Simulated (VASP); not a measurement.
# Si (a cell with a defect) in VASP: single point with PBEsol

Aim: the single point of Si (a cell with a defect) with PBEsol.

Program: VASP 6.6.1. These are calculated values, not measurements. Logs are shortened: lines on timing, memory, paths and dates and some standing lists are left out, and cuts for length are marked.

**1. The cell of the first run**

The cell holds a defect, 17 atoms: a = 7.679 Å, b = 7.679 Å, c = 7.679 Å, α = 60.00°, β = 60.00°, γ = 60.00°.

**2. Single point, PBEsol**

The input, INCAR:

```
SYSTEM = Si
ALGO     = Normal         ! electronic algorithm
EDIFF    = 1E-6           ! SCF threshold, eV
ENCUT    = 520            ! plane-wave cutoff, eV
GGA      = PS             ! functional
ISIF     = 2              ! what is computed and relaxed
ISMEAR   = -1             ! smearing method
LASPH    = .TRUE.         ! aspherical terms in the spheres
LCHARG   = .FALSE.        ! write CHGCAR
LREAL    = Auto         
LWAVE    = .FALSE.        ! write WAVECAR
NBANDS   = 48             ! bands
NELM     = 60             ! most SCF steps
PREC     = Accurate       ! precision mode
SIGMA    = 0.05           ! smearing width, eV
```

The input, KPOINTS:

```
k-points
0
G
  2 2 2
  0 0 0
```

The input, POSCAR:

```
Si
1.0
    0.0000000000      5.4300000000      5.4300000000
    5.4300000000      0.0000000000      5.4300000000
    5.4300000000      5.4300000000      0.0000000000
Si
17
Direct
    0.0199188766     -0.0586360037      0.0196380295
    0.1156249540      0.1174533149      0.1153267956
   -0.0264034991      0.0079524862      0.5095099448
    0.1156499079      0.1174438306      0.6521456722
   -0.0015465009      0.4897531308     -0.0018330571
    0.1461276243      0.5627576427      0.1458425414
   -0.0015504604      0.4897467772      0.5141952118
    0.1113839779      0.6356885820      0.6267425414
    0.5097941989      0.0079595764     -0.0266918048
    0.6524221915      0.1174415285      0.1153638122
    0.5097914365      0.0079601289      0.5095045120
    0.6059950276      0.1831675875      0.6057047882
    0.5144796501      0.4897450276     -0.0018350829
    0.6270292818      0.6356944751      0.1110889503
    0.4798507366      0.5615873849      0.4795560773
    0.6270258748      0.6356932781      0.6267413444
    0.3123876611      0.0639139963      0.3121191529
```

Potentials or basis: VASP PAW PBE potentials, release 64 (Si).

Run with:

```
> cat potpaw_PBE.64/Si/POTCAR > POTCAR
> mpirun -np 1 vasp_std > vasp.out
```

OUTCAR:

```text
SYSTEM = Si
   EDIFF = 1E-6
   ENCUT = 520
   GGA = PS
   ISIF = 2
   ISMEAR = -1
   LASPH = .TRUE.
   LREAL = Auto
   NELM = 60
   PREC = Accurate

 ion  position               nearest neighbor table
   1  0.020  0.941  0.020-   2 2.33   4 2.33  10 2.33   6 2.37
   2  0.116  0.117  0.115-   1 2.33   5 2.34  17 2.40   9 2.48   3 2.48
   3  0.974  0.008  0.510-  12 2.33   8 2.34  17 2.40   4 2.48   2 2.48
   4  0.116  0.117  0.652-   1 2.33   7 2.34  17 2.40  11 2.48   3 2.48
   5  0.998  0.490  0.998-   6 2.33   8 2.33  14 2.33   2 2.34
   6  0.146  0.563  0.146-  13 2.33   7 2.33   5 2.33   1 2.37  17 3.13
   7  0.998  0.490  0.514-   6 2.33   8 2.33  16 2.33   4 2.34
   8  0.111  0.636  0.627-  15 2.33   7 2.33   5 2.33   3 2.34
   9  0.510  0.008  0.973-  12 2.33  14 2.34  17 2.40  10 2.48   2 2.48
  10  0.652  0.117  0.115-   1 2.33  13 2.34  17 2.40  11 2.48   9 2.48
  11  0.510  0.008  0.510-  12 2.33  16 2.34  17 2.40  10 2.48   4 2.48
  12  0.606  0.183  0.606-   3 2.33   9 2.33  11 2.33  15 2.37
  13  0.514  0.490  0.998-   6 2.33  14 2.33  16 2.33  10 2.34
  14  0.627  0.636  0.111-  15 2.33  13 2.33   5 2.33   9 2.34
  15  0.480  0.562  0.480-  16 2.33  14 2.33   8 2.33  12 2.37
  16  0.627  0.636  0.627-  15 2.33   7 2.33  13 2.33  11 2.34
  17  0.312  0.064  0.312-   3 2.40   9 2.40  11 2.40   2 2.40   4 2.40  10 2.40   6 3.13

  LATTYP: Found a face centered cubic cell.
 ALAT       =    10.8600000000

  Lattice vectors:

 A1 = (   0.0000000000,   5.4300000000,   5.4300000000)
 A2 = (   5.4300000000,   0.0000000000,   5.4300000000)
 A3 = (   5.4300000000,   5.4300000000,   0.0000000000)

Analysis of symmetry for initial positions (statically):
=====================================================================
 Subroutine PRICEL returns:
 Original cell was already a primitive cell.

 Routine SETGRP: Setting up the symmetry group for a
 face centered cubic supercell.

 Subroutine GETGRP returns: Found  1 space group operations
 (whereof  1 operations were pure point group operations)
 out of a pool of 48 trial point group operations.

The static configuration has the point symmetry C_1 .

Analysis of symmetry for dynamics (positions and initial velocities):
=====================================================================
 Subroutine PRICEL returns:
 Original cell was already a primitive cell.

 Routine SETGRP: Setting up the symmetry group for a
 face centered cubic supercell.

 Subroutine GETGRP returns: Found  1 space group operations
 (whereof  1 operations were pure point group operations)
 out of a pool of 48 trial point group operations.

[... 119 lines left out ...]
   ISIF   =      2    stress and relaxation
   ISYM   =      2    0-nonsym 1-usesym 2-fastsym
   POTIM  = 0.5000    time-step for ionic-motion
   TEBEG  =    0.0;   TEEND  =   0.0 temperature during run
   PSTRESS=    0.0 pullay stress
   NELECT =      68.0000    total number of electrons
   NUPDOWN=      -1.0000    fix difference up-down
   EMIN   =  10.00;   EMAX   =-10.00  energy-range for DOS
   EFERMI =   0.00;   METHOD = LEGACY
   ISMEAR =    -1;   SIGMA  =   0.05  broadening in eV -4-tet -1-fermi 0-gaus
   EFERMI_NEDOS =   21; number of points for ismear=-14 and -15
   IALGO  =     38    algorithm
   IMIX   =      4    mixing-type and parameters
     AMIX     =   0.40;   BMIX     =  1.00
     AMIX_MAG =   1.60;   BMIX_MAG =  1.00
  volume/ion in A,a.u.               =      18.84       127.11
  Fermi-wavevector in a.u.,A,eV,Ry     =   0.976715  1.845724 12.979587  0.953973
  Thomas-Fermi vector in A             =   2.107356
   LORBIT       =      0    0 simple, 1 ext, 2 COOP (PROOUT), +10 PAW based schemes
   GGA     = PS    functional components
   LHFCALC =     F    Hartree Fock is set to
   AEXX    =    0.0000 exact exchange contribution
   IVDW    =     0    specifies the selected vdW correction
   LEPSILON=     F    determine dielectric tensor
   LRPA    =     F    only Hartree local field effects (RPA)
 non-spin polarized calculation
  energy-cutoff  :      520.00
  volume of cell :      320.21
 maximum number of plane-waves:      8646
 NGX is ok and might be reduce to    60
   NGX = 29   NGY = 29   NGZ = 29

 number of electron      68.0000000 magnetization

 Free energy of the ion-electron system (eV)
  ---------------------------------------------------
  ext. energy  EPLUGINS =         0.00000000
  ---------------------------------------------------
  free energy    TOTEN  =       -93.64325032 eV

  energy without entropy =      -93.61165535  energy(sigma->0) =      -93.62745284

 E-fermi :   6.5689     XC(G=0):  -9.8246

 val. band max:        6.5557902089   @ k =   0.0000   0.5000   0.0000
 cond. band min:       6.6162160306   @ k =   0.0000   0.0000   0.0000
 fundamental gap:      0.0604258217
 Fermi energy:         6.5688603366

 k-point     1 :       0.0000    0.0000    0.0000
  band No.  band energies     occupation
      1      -6.2745      2.00000
      2      -3.9261      2.00000
      3      -3.6744      2.00000
      4      -3.6743      2.00000
      5      -3.4305      2.00000
      6      -2.5809      2.00000
[... 381 lines left out ...]
     45      10.2828      0.00000
     46      10.3403      0.00000
 [bands above 46 left out]

------------------------ aborting loop because EDIFF is reached ----------------------------------------

  FORCE on cell =-STRESS in cart. coord.  units (eV):
  Direction    XX          YY          ZZ          XY          YZ          ZX
  --------------------------------------------------------------------------------------
  -------------------------------------------------------------------------------------
  Total        5.3431508      5.3417736      5.3422674      0.9326002      0.9318949     -0.9303302
  in kB       26.7348977     26.7280069     26.7304776      4.6663426      4.6628133     -4.6549845
  external PRESSURE =      26.7311274 kB  Pullay stress =       0.0000000 kB

 VOLUME and BASIS-vectors are now :
 -----------------------------------------------------------------------------
  energy-cutoff  :      520.00
  volume of cell :      320.21
      direct lattice vectors                 reciprocal lattice vectors
     0.000000000  5.430000000  5.430000000    -0.092081031  0.092081031  0.092081031
     5.430000000  0.000000000  5.430000000     0.092081031 -0.092081031  0.092081031
     5.430000000  5.430000000  0.000000000     0.092081031  0.092081031 -0.092081031

 POSITION                                       TOTAL-FORCE (eV/Angst)
 -----------------------------------------------------------------------------------
      5.21824      0.21479      5.21977         0.008006     -0.007540      0.008020
      1.26400      1.25407      1.26562        -0.008027      0.009365     -0.008007
      2.80982      8.05327      5.32981         0.002809     -0.003231      0.014763
      4.17887      4.16913      1.26570        -0.010039      0.007844     -0.008561
      8.07941     10.84165      8.08096        -0.012870      0.006507     -0.013037
      3.84770      1.58540      3.84925         0.000316      0.002374     -0.000300
[... 9 lines left out ...]
      6.85502      6.80796      6.85657         0.014647     -0.007970      0.014519
      2.04186      3.39107      2.04332         0.001657     -0.001470      0.002510
 -----------------------------------------------------------------------------------
    total drift:                                0.003541     -0.004783      0.001611

  FREE ENERGIE OF THE ION-ELECTRON SYSTEM (eV)
  ---------------------------------------------------
  free  energy   TOTEN  =       -93.6432503168 eV

  energy  without entropy=      -93.6116553537  energy(sigma->0) =      -93.62745284
```

Wall time 5 min (1 thread of AMD EPYC 7R13 (Zen 3), shared host); peak memory 0.43 GiB.

Results:

```
Free energy            : -93.6433 eV
Pressure               : 2.7 GPa
Largest force          : 0.022 eV/Å
Band gap on the k mesh : 0.06 eV
```

Forces in eV/Å, atoms in the order of the input:
```
Si   0.008 -0.008  0.008
Si  -0.008  0.009 -0.008
Si   0.003 -0.003  0.015
Si  -0.010  0.008 -0.009
Si  -0.013  0.007 -0.013
Si   0.000  0.002  0.000
Si  -0.007  0.013 -0.013
Si   0.014 -0.015  0.008
Si   0.015 -0.003  0.002
Si  -0.009  0.008 -0.010
Si   0.004 -0.012  0.003
Si  -0.005  0.003 -0.005
Si  -0.014  0.012 -0.007
Si   0.007 -0.015  0.014
Si  -0.003  0.003 -0.002
Si   0.015 -0.008  0.015
Si   0.002 -0.001  0.003
```

Stress tensor (GPa, compression positive):
```
 2.67  0.47 -0.47
 0.47  2.67  0.47
-0.47  0.47  2.67
```

Caveat: the k points lie up to 0.50 Å⁻¹ apart; the PAW data sets were made with another functional, which shifts forces and pressure a little.
